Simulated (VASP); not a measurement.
Relaxed, unreconstructed slabs of MgSe (rock salt). All values below come from PBEsol GGA, VASP's PBE PAW potentials (set 64) (plane waves; VASP).

Slab and bulk use different k-meshes, so the surface energy is good to a few per cent at best.

Problem. Order the faces (110) [12 atoms], (100) [8 atoms] by surface energy, lowest first.

Solution. (100) [8 atoms] (0.41 J/m²), (110) [12 atoms] (0.81 J/m²)

Runs of the series that failed, ran out of time, didn't relax or are held back are left out, and each face is given by its thickest slab.

The cell is a thin slab with vacuum, built from MgSe (rock salt).
